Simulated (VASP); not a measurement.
Wanted: the native input for a VASP 6.6.1 run.

| Property | Result |
| --- | --- |
| Task | single point |
| Functional | revPBE |
| Potentials or basis | VASP PAW PBE potentials, release 64 (Zn, O, C) |
| Cutoff | 520 eV |
| k mesh | 6 × 6 × 4 |
| Occupations | fermi-dirac, width 0.1 eV |
| Spin | no spin polarisation |
| Dipole correction | no |
| Further INCAR settings | ALGO = Normal; EDIFF = 1e-07; NBANDS = 24 |

The structure of ZnC2O2 lies in POSCAR:

```
ZnC2O2
1.0
    3.2656430000      0.0000000000      0.0000000000
   -1.6328210000      2.8281310000      0.0000000000
    0.0000000000      0.0000000000      4.8105250000
Zn O C
1 2 2
Direct
    0.0000000000      0.0000000000      0.0000000000
    0.3333000000      0.6667000000      0.2153000000
    0.6667000000      0.3333000000      0.7847000000
    0.3333000000      0.6667000000      0.4537000000
    0.6667000000      0.3333000000      0.5463000000
```

The cell was built by a generator and needn't be a form met in nature.

The input as run:

INCAR

```
SYSTEM = ZnC2O2
PREC = Accurate
ENCUT = 520
EDIFF = 1E-7
ISMEAR = -1
SIGMA = 0.1
LREAL = .FALSE.
LASPH = .TRUE.
NELM = 100
ALGO = Normal
ISIF = 2
LWAVE = .FALSE.
LCHARG = .FALSE.
GGA = RE
NBANDS = 24
```

KPOINTS

```
regular mesh
0
G
  6 6 4
  0 0 0
```

Potentials or basis: VASP PAW PBE potentials, release 64 (Zn, O, C).

Command:

```bash
$ cat potpaw_PBE.64/Zn/POTCAR potpaw_PBE.64/O/POTCAR potpaw_PBE.64/C/POTCAR > POTCAR
$ mpirun -np 1 vasp_std > vasp.out
```

It gave:

The pressure is 51.2 GPa. The largest force is 16.913 eV/Å. The band gap on the k mesh is none (metal or under the smearing width).

Caveat: the k mesh is coarse (spacing up to 0.37 Å⁻¹), so the values aren't converged; the pressure on the cell as given is tens of GPa; the standard files for N, O and F lose accuracy on very short bonds; the PAW data sets were made with another functional, which shifts forces and pressure a little.

Run time: 19 s on 1 thread of AMD EPYC 9R45 96-Core Processor (Zen 5), with other jobs on the host, peak memory 0.15 GiB.
